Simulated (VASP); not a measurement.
VASP ran on this input.

### INCAR
```
LREAL=.False.   # projection in real space or not
IBRION=2   # conjugate gradients
LCHARG=.False.
NSW=60
ALGO=Normal   # blocked Davidson
ISIF=3
EDIFF=1E-6
LMIXTAU=.True.
LMAXMIX=4   # l cut-off of mixed one-centre charges
ISMEAR=1   # Methfessel-Paxton
ENCUT=480   # plane-wave cut-off (eV)
LWAVE=.False.
METAGGA=R2SCAN
LASPH=.True.
PREC=Accurate
SIGMA=0.1   # width (eV)
NELM=100
SYSTEM=TiS2
EDIFFG=-0.02
```

KPOINTS:
```
Automatic mesh
0
Gamma
10 10 5
0 0 0
```

POSCAR:
```
TiS2
1
    3.3386308744     0.0000000000     0.0000000000
   -1.6693154372     2.8913395009     0.0000000000
    0.0000000000     0.0000000000     5.7169838899
Ti S
1 2
Direct
  0.0000000000   0.0000000000   0.0000000000
  0.3333330000   0.6666670000   0.2508605097
  0.6666670000   0.3333330000   0.7491394903
```

POTCAR, in this order: Ti_sv S (PBE.64 set). Program: vasp_std.

Write an equivalent input for the unnamed code.

One equivalent input (not run):
Unnamed-code input:
```yaml
crystal:
  lattice:
    - [3.3386309, 0.0000000, 0.0000000]
    - [-1.6693154, 2.8913395, 0.0000000]
    - [0.0000000, 0.0000000, 5.7169839]
  atoms:
    - { symbol: Ti, position: [0.0000000, 0.0000000, 0.0000000] }
    - { symbol: S, position: [0.3333330, 0.6666670, 0.2508605] }
    - { symbol: S, position: [0.6666670, 0.3333330, 0.7491395] }
kpoints:
  mp_grid: { grid: [10, 10, 5] }
hamiltonian:
  xc: r2scan
  pseudopotentials: { kind: paw }
scf:
  occupations: { method: methfessel_paxton, width: 0.1 }
  max_iter: 100
relax:
  max_steps: 60
  f_tol: 0.02
  cell: {}
output: { forces: true, stress: true, eigenvalues: true }
```
Limits of the translation: each code has its own PAW files, so the cut-off isn't converted (ENCUT is set for VASP's; basis.ecutwfc is left out, and the unnamed code then takes the one that its files recommend); the unnamed code stops its SCF on the density residual and VASP on the energy change (EDIFF).

The compound is TiS2 in the 1T layered structure. This run relaxes it. Symmetry was kept, so distortions that lower it aren't found. The start is the result of an earlier pass.
